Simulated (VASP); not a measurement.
# KAgH2 (R-3m) in VASP: a series of runs

One crystal, KAgH2, is run at these levels: LDA; tasks: single point, relaxation of cell and atoms.

Everything below comes from runs of VASP 6.6.1. Logs are shortened: lines on timing, memory, paths and dates and some standing lists are left out, and cuts for length are marked.

## Step 1: Starting point

Symmetry: R-3m, No. 166, trigonal system. Conventional cell: a = 3.263 Å, b = 3.263 Å, c = 17.171 Å, α = 90.00°, β = 90.00°, γ = 120.00°. K (site symmetry -3m) has 6 H at 2.65 Å as nearest neighbours. Ag (site symmetry -3m) has 6 H at 2.13 Å as nearest neighbours. H (site symmetry 3m) is surrounded by 3 Ag at 2.13 Å.

The cell was built by a generator and needn't be a form met in nature.

## Step 2: Single point, LDA

The input, INCAR:

```
PREC = Accurate
ENCUT = 520
EDIFF = 1E-6
ISMEAR = 0
SIGMA = 0.1
LREAL = F
LASPH = T
NELM = 100
ALGO = Normal
ISIF = 2
LWAVE = F
LCHARG = F
GGA = CA
NBANDS = 19
```

The input, KPOINTS:

```
regular mesh
0
Gamma
  6 6 6
```

The input, POSCAR:

```
KAgH2
1.0
    1.6316866049      0.9420548555      5.7237267024
   -1.6316866049      0.9420548555      5.7237267024
    0.0000000000     -1.8841092461      5.7237267789
K Ag H
1 1 2
Direct
    1.0000000000      0.0000000000      0.0000000000
    0.5000000000      0.5000000000      0.5000000000
    0.2246061994      0.2246061994      0.2246061994
    0.7753938006      0.7753938006      0.7753938006
```

Potentials or basis: VASP PAW LDA potentials, release 64 (K_sv, Ag, H).

Started as:

```sh
cat potpaw_LDA.64/K_sv/POTCAR potpaw_LDA.64/Ag/POTCAR potpaw_LDA.64/H/POTCAR > POTCAR
mpirun -np 1 vasp_std > vasp.out
```

OUTCAR:

```text
PREC = Accurate
   ENCUT = 520
   EDIFF = 1E-6
   ISMEAR = 0
   LREAL = F
   LASPH = T
   NELM = 100
   ISIF = 2
   GGA = CA

 ion  position               nearest neighbor table
   1  0.000  0.000  0.000-   2 3.43   2 3.43   2 3.43   2 3.43   2 3.43   2 3.43
   2  0.500  0.500  0.500-   3 2.13   4 2.13   3 2.13   3 2.13   4 2.13   4 2.13   1 3.43   1 3.43
                             1 3.43   1 3.43   1 3.43   1 3.43
   3  0.225  0.225  0.225-   2 2.13   2 2.13   2 2.13
   4  0.775  0.775  0.775-   2 2.13   2 2.13   2 2.13

  LATTYP: Found a trigonal (rhomboedric) cell.
 ALAT       =     6.0258539553
 COS(alpha) =     0.8533553279

  Lattice vectors:

 A1 = (   1.6316866049,   0.9420548555,   5.7237267024)
 A2 = (  -1.6316866049,   0.9420548555,   5.7237267024)
 A3 = (   0.0000000000,  -1.8841092461,   5.7237267789)

Analysis of symmetry for initial positions (statically):
=====================================================================
 Subroutine PRICEL returns:
 Original cell was already a primitive cell.

 Routine SETGRP: Setting up the symmetry group for a
 trigonal (rhombohedral) supercell.

 Subroutine GETGRP returns: Found 12 space group operations
 (whereof 12 operations were pure point group operations)
 out of a pool of 12 trial point group operations.

The static configuration has the point symmetry D_3d.

Analysis of symmetry for dynamics (positions and initial velocities):
=====================================================================
 Subroutine PRICEL returns:
 Original cell was already a primitive cell.

 Routine SETGRP: Setting up the symmetry group for a
 trigonal (rhombohedral) supercell.

 Subroutine GETGRP returns: Found 12 space group operations
 (whereof 12 operations were pure point group operations)
 out of a pool of 12 trial point group operations.

The dynamic configuration has the point symmetry D_3d.

 Subroutine INISYM returns: Found 12 space group operations
 (whereof 12 operations are pure point group operations),
 and found     1 'primitive' translations

----------------------------------------------------------------------------------------

                                     Primitive cell

  volume of cell :      52.7889

  direct lattice vectors                    reciprocal lattice vectors
     1.631686605  0.942054856  5.723726702     0.306431393  0.176918249  0.058237110
    -1.631686605  0.942054856  5.723726702    -0.306431393  0.176918249  0.058237110
     0.000000000 -1.884109246  5.723726779     0.000000000 -0.353836493  0.058237125

  length of vectors
     6.025853955  6.025853955  6.025853955     0.358597026  0.358597026  0.358597026

  position of ions in fractional coordinates (direct lattice)
     0.000000000  0.000000000  0.000000000
     0.500000000  0.500000000  0.500000000
     0.224606199  0.224606199  0.224606199
     0.775393801  0.775393801  0.775393801

  ion indices of the primitive-cell ions
   primitive index   ion index
                 1           1
                 2           2
                 3           3
                 4           4

----------------------------------------------------------------------------------------

 KPOINTS: regular mesh

Automatic generation of k-mesh.
 Grid dimensions read from file:
 generate k-points for:    6    6    6

 Generating k-lattice:

  Cartesian coordinates                     Fractional coordinates (reciprocal lattice)
     0.051071899  0.029486375  0.009706185     0.166666667  0.000000000  0.000000000
    -0.051071899  0.029486375  0.009706185     0.000000000  0.166666667  0.000000000
     0.000000000 -0.058972749  0.009706187    -0.000000000 -0.000000000  0.166666667

  Length of vectors
     0.059766171  0.059766171  0.059766171

  Shift w.r.t. Gamma in fractional coordinates (k-lattice)
     0.000000000  0.000000000  0.000000000

 Subroutine IBZKPT returns following result:
 ===========================================

 Found     32 irreducible k-points:

 Following reciprocal coordinates:
            Coordinates               Weight
  0.000000  0.000000  0.000000      1.000000
  0.166667  0.000000  0.000000      6.000000
  0.333333  0.000000  0.000000      6.000000
  0.500000 -0.000000 -0.000000      3.000000
  0.166667  0.166667 -0.000000      6.000000
  0.333333  0.166667 -0.000000     12.000000
[... 16 lines left out ...]
  0.500000  0.500000  0.166667      6.000000
 -0.333333  0.500000  0.166667     12.000000
 [... further k-points ...]
   k-points           NKPTS =     32   k-points in BZ     NKDIM =     32   number of bands    NBANDS=     19
   number of dos      NEDOS =    301   number of ions     NIONS =      4
   total plane-waves  NPLWV = 110592
   dimension x,y,z NGX =    48 NGY =   48 NGZ =   48
   dimension x,y,z NGXF=    96 NGYF=   96 NGZF=   96
   ions per type =               1   1   2
   NGX,Y,Z   is equivalent  to a cutoff of  13.24, 13.24, 13.24 a.u.
   NGXF,Y,Z  is equivalent  to a cutoff of  26.49, 26.49, 26.49 a.u.
 SYSTEM =  unknown system
   PREC   = accura    normal or accurate (medium, high low for compatibility)
   ISTART =      0    job   : 0-new  1-cont  2-samecut
   ICHARG =      2    charge: 1-file 2-atom 10-const
   ISPIN  =      1    spin polarized calculation?
   LNONCOLLINEAR =      F non collinear calculations
   LSORBIT =      F    spin-orbit coupling
   LASPH  =      T    aspherical Exc in radial PAW
   ENCUT  =  520.0 eV  38.22 Ry    6.18 a.u.  11.20 11.20 11.20*2*pi/ulx,y,z
   NELM   =    100;   NELMIN=  2; NELMDL= -5     # of ELM steps
   EDIFF  = 0.1E-05   stopping-criterion for ELM
   LREAL  =      F    real-space projection
   EDIFFG = 0.1E-04   stopping-criterion for IOM
   NSW    =      0    number of steps for IOM
   IBRION =     -1    ionic relax: 0-MD 1-quasi-New 2-CG
   NFREE  =      0    steps in history (QN), initial steepest desc. (CG)
   ISIF   =      2    stress and relaxation
   ISYM   =      2    0-nonsym 1-usesym 2-fastsym
   POTIM  = 0.5000    time-step for ionic-motion
   TEBEG  =    0.0;   TEEND  =   0.0 temperature during run
   PSTRESS=    0.0 pullay stress
   NELECT =      22.0000    total number of electrons
   NUPDOWN=      -1.0000    fix difference up-down
   EMIN   =  10.00;   EMAX   =-10.00  energy-range for DOS
   EFERMI =   0.00;   METHOD = LEGACY
   ISMEAR =     0;   SIGMA  =   0.10  broadening in eV -4-tet -1-fermi 0-gaus
   EFERMI_NEDOS =   21; number of points for ismear=-14 and -15
   IALGO  =     38    algorithm
   IMIX   =      4    mixing-type and parameters
     AMIX     =   0.40;   BMIX     =  1.00
     AMIX_MAG =   1.60;   BMIX_MAG =  1.00
  volume/ion in A,a.u.               =      13.20        89.06
  Fermi-wavevector in a.u.,A,eV,Ry     =   1.222836  2.310824 20.345156  1.495327
  Thomas-Fermi vector in A             =   2.357968
   LORBIT       =      0    0 simple, 1 ext, 2 COOP (PROOUT), +10 PAW based schemes
   GGA     = CA    functional components
   LHFCALC =     F    Hartree Fock is set to
   AEXX    =    0.0000 exact exchange contribution
   IVDW    =     0    specifies the selected vdW correction
   LEPSILON=     F    determine dielectric tensor
   LRPA    =     F    only Hartree local field effects (RPA)
 non-spin polarized calculation
 Gauss-broadening in eV      SIGMA  =   0.10
  energy-cutoff  :      520.00
  volume of cell :       52.79
 maximum number of plane-waves:      1440
 NGX is ok and might be reduce to    48
   NGX = 23   NGY = 23   NGZ = 23

 number of electron      21.9999999 magnetization

 Free energy of the ion-electron system (eV)
  ---------------------------------------------------
  ext. energy  EPLUGINS =         0.00000000
  ---------------------------------------------------
  free energy    TOTEN  =       -11.33491354 eV

  energy without entropy =      -11.33491354  energy(sigma->0) =      -11.33491354

 E-fermi :   4.0335     XC(G=0): -10.3235

 val. band max:        3.5066121096   @ k =  -0.3333   0.3333   0.1667
 cond. band min:       4.7744421046   @ k =  -0.3333   0.3333   0.0000
 fundamental gap:      1.2678299949
 Fermi energy:         4.0334570244

 k-point     1 :       0.0000    0.0000    0.0000
  band No.  band energies     occupation
      1     -27.3597      2.00000
      2     -11.0644      2.00000
      3     -10.4953      2.00000
      4     -10.4953      2.00000
      5      -4.0679      2.00000
      6      -0.9571      2.00000
[... 11 lines left out ...]
     18      12.2266      0.00000
     19      12.9717      0.00000

 k-point     2 :       0.1667    0.0000    0.0000
  band No.  band energies     occupation
      1     -27.3030      2.00000
      2     -10.9877      2.00000
      3     -10.8670      2.00000
      4     -10.5696      2.00000
      5      -3.5029      2.00000
      6      -1.2281      2.00000
[... 11 lines left out ...]
     18      11.5924      0.00000
     19      12.5085      0.00000

 k-point     3 :       0.3333    0.0000    0.0000
  band No.  band energies     occupation
      1     -27.1866      2.00000
      2     -11.5402      2.00000
      3     -10.8277      2.00000
      4     -10.7137      2.00000
      5      -2.5014      2.00000
      6      -1.5112      2.00000
[... 11 lines left out ...]
     18      12.2532      0.00000
     19      13.3986      0.00000

 k-point     4 :       0.5000   -0.0000   -0.0000
  band No.  band energies     occupation
      1     -27.1269      2.00000
      2     -11.8506      2.00000
      3     -10.7836      2.00000
      4     -10.7443      2.00000
      5      -2.5190      2.00000
      6      -1.0522      2.00000
[... 407 lines left out ...]
     18      11.7616      0.00000
     19      13.1772      0.00000

 k-point    23 :       0.5000    0.5000    0.1667
  band No.  band energies     occupation
      1     -27.1866      2.00000
      2     -11.5346      2.00000
      3     -10.8346      2.00000
      4     -10.7130      2.00000
      5      -2.5042      2.00000
      6      -1.4987      2.00000
[... 11 lines left out ...]
     18      11.7922      0.00000
     19      12.8239      0.00000

 k-point    24 :      -0.3333    0.5000    0.1667
  band No.  band energies     occupation
      1     -27.1272      2.00000
      2     -11.6792      2.00000
      3     -10.9820      2.00000
      4     -10.7434      2.00000
      5      -2.3430      2.00000
      6      -1.3631      2.00000
[... 11 lines left out ...]
     18      12.2131      0.00000
     19      14.0506      0.00000

 [... further k-points ...]

------------------------ aborting loop because EDIFF is reached ----------------------------------------

  FORCE on cell =-STRESS in cart. coord.  units (eV):
  Direction    XX          YY          ZZ          XY          YZ          ZX
  --------------------------------------------------------------------------------------
  -------------------------------------------------------------------------------------
  Total       -0.0118420     -0.0118420     -0.0401254      0.0000000     -0.0000000      0.0000000
  in kB       -0.3594132     -0.3594132     -1.2178293      0.0000000     -0.0000000      0.0000000
  external PRESSURE =      -0.6455519 kB  Pullay stress =       0.0000000 kB

 VOLUME and BASIS-vectors are now :
 -----------------------------------------------------------------------------
  energy-cutoff  :      520.00
  volume of cell :       52.79
      direct lattice vectors                 reciprocal lattice vectors
     1.631686605  0.942054856  5.723726702     0.306431393  0.176918249  0.058237110
    -1.631686605  0.942054856  5.723726702    -0.306431393  0.176918249  0.058237110
     0.000000000 -1.884109246  5.723726779     0.000000000 -0.353836493  0.058237125

 POSITION                                       TOTAL-FORCE (eV/Angst)
 -----------------------------------------------------------------------------------
      0.00000      0.00000      0.00000         0.000000      0.000000      0.000000
      0.00000      0.00000      8.58559         0.000000      0.000000      0.000000
      0.00000      0.00000      3.85675         0.000000      0.000000      0.025579
      0.00000      0.00000     13.31443         0.000000     -0.000000     -0.025579
 -----------------------------------------------------------------------------------
    total drift:                                0.000000      0.000000     -0.000000

  FREE ENERGIE OF THE ION-ELECTRON SYSTEM (eV)
  ---------------------------------------------------
  free  energy   TOTEN  =       -11.3349135378 eV

  energy  without entropy=      -11.3349135378  energy(sigma->0) =      -11.33491354
```

Run time: 30 s. Hardware: 1 thread of Intel Xeon 6975P-C (Granite Rapids), shared host; peak memory 0.28 GiB.

Results:

```
Free energy            : -11.3349 eV
Pressure               : -0.1 GPa
Largest force          : 0.026 eV/Å
Band gap on the k mesh : 1.27 eV, indirect (least direct gap 1.37 eV)
```

Forces in eV/Å, atoms in the order of the input:
```
K    0.000  0.000  0.000
Ag   0.000  0.000  0.000
H    0.000  0.000  0.026
H    0.000  0.000 -0.026
```

Levels at points of the mesh, in eV from the valence-band top:
| k point | band 8 | band 9 | band 10 | band 11 | band 12 | band 13 | band 14 | band 15 |
| --- | --- | --- | --- | --- | --- | --- | --- | --- |
| (0.00, 0.00, 0.00) | -4.13 | -3.65 | -3.65 | -2.91 | 1.31 | 6.08 | 6.08 | 7.90 |
| (0.50, 0.00, 0.00) | -3.82 | -3.82 | -3.14 | -0.07 | 1.31 | 2.83 | 3.45 | 6.36 |
| (0.50, 0.50, 0.00) | -3.84 | -3.57 | -3.14 | -0.53 | 1.29 | 3.09 | 4.73 | 6.77 |
| (0.50, 0.50, 0.50) | -4.12 | -4.12 | -3.64 | -3.64 | 2.28 | 5.96 | 5.96 | 7.06 |

## Step 3: Relaxation of cell and atoms, LDA

This run uses another cell than the first one, of 18.93 Å³/atom, 1.434 times its volume.

The input, INCAR:

```
  PREC = Accurate
  ENCUT = 600
  EDIFF = 1E-6
  ISMEAR = 0
  SIGMA = 0.1
  LREAL = False
  LASPH = True
  NELM = 60
  ALGO = Normal
  ISIF = 3
  LWAVE = False
  LCHARG = False
  GGA = CA
  IBRION = 2
  NSW = 100
  EDIFFG = -0.05
```

The input, KPOINTS:

```
Automatic mesh
0
Gamma
  6 6 6
```

The input, POSCAR:

```
KAgH2
1.0
    1.8844400000      1.0879820000      6.1545540000
   -1.8844400000      1.0879820000      6.1545540000
    0.0000000000     -2.1759630000      6.1545540000
K Ag H
1 1 2
Direct
    1.0000000000      0.0000000000      0.0000000000
    0.5000000000      0.5000000000      0.5000000000
    0.2500000000      0.2500000000      0.2500000000
    0.7500000000      0.7500000000      0.7500000000
```

Potentials or basis: VASP PAW LDA potentials, release 64 (K_sv, Ag, H).

Started as:

```sh
cat potpaw_LDA.64/K_sv/POTCAR potpaw_LDA.64/Ag/POTCAR potpaw_LDA.64/H/POTCAR > POTCAR
mpirun -np 1 vasp_std > vasp.out
```

It took 7.6 min on 1 thread of Intel Xeon 6975P-C (Granite Rapids), shared host; peak memory 0.38 GiB.

It converged, with:

```yaml
Free_energy: -11.3366 eV
Relaxed_volume: 13.19 Å³/atom
Relaxed_cell: a = 6.020 Å, b = 6.020 Å, c = 6.020 Å, α = 31.46°, β = 31.46°, γ = 31.46°
Space_group_after_relaxing_to_0.05_Å: R-3m (No. 166)
Energy_gained_by_relaxing: 299.1 meV/atom
Ionic_steps: 13
Pressure_after_relaxing: 0.0 GPa
Largest_force_after_relaxing: 0.047 eV/Å
Band_gap_on_the_k_mesh: 1.30 eV, indirect (least direct gap 1.39 eV)
```

Forces on the atoms (eV/Å):
```
K    0.000  0.000  0.000
Ag   0.000  0.000  0.000
H    0.000  0.000 -0.047
H    0.000  0.000  0.047
```

Stress tensor (GPa, compression positive):
```
-0.15  0.00  0.00
 0.00 -0.15  0.00
 0.00  0.00  0.15
```

The path:
```tsv
step	energy change (eV)	largest force (eV/Å)	pressure (GPa)	volume (Å³)
1	0.0000	0.7884	-6.65	75.71
2	-0.3871	0.8857	-5.72	67.43
3	-0.7256	1.0456	9.09	46.24
4	-0.8111	1.0423	-0.04	53.79
5	-0.8252	1.0543	1.91	51.61
6	-1.0106	0.7438	2.28	50.55
7	-1.1417	0.1995	3.75	48.94
8	-1.1431	0.1065	4.11	48.69
9	-1.1890	0.0723	-0.55	52.89
10	-1.1898	0.0759	-0.03	52.34
11	-1.1933	0.0671	-0.04	52.47
12	-1.1964	0.0509	-0.05	52.71
13	-1.1965	0.0469	-0.05	52.76
```

Final structure:
```xyz
4
Lattice="1.6321 0.9423 5.7175 -1.6321 0.9423 5.7175 0.0000 -1.8846 5.7175" Properties=species:S:1:pos:R:3 pbc="T T T"
K     0.0000    0.0000    0.0000
Ag    0.0000    0.0000    8.5762
H     0.0000    0.0000    3.8761
H     0.0000    0.0000   13.2764
```

Levels at points of the mesh, in eV from the valence-band top:
| k point | band 8 | band 9 | band 10 | band 11 | band 12 | band 13 | band 14 | band 15 |
| --- | --- | --- | --- | --- | --- | --- | --- | --- |
| (0.00, 0.00, 0.00) | -4.08 | -3.61 | -3.61 | -2.89 | 1.37 | 6.14 | 6.14 | 7.96 |
| (0.50, 0.00, 0.00) | -3.79 | -3.78 | -3.10 | -0.05 | 1.35 | 2.87 | 3.43 | 6.41 |
| (0.50, 0.50, 0.00) | -3.80 | -3.49 | -3.10 | -0.52 | 1.30 | 3.11 | 4.78 | 6.90 |
| (0.50, 0.50, 0.50) | -4.08 | -4.08 | -3.60 | -3.60 | 2.38 | 6.02 | 6.02 | 6.99 |

Caveat: the volume moved by over 15 % at a fixed basis, so the end points are rough; the relaxation stopped at a loose force limit of 0.05 eV/Å, so its end isn't a converged minimum. A k mesh can miss the band edges.
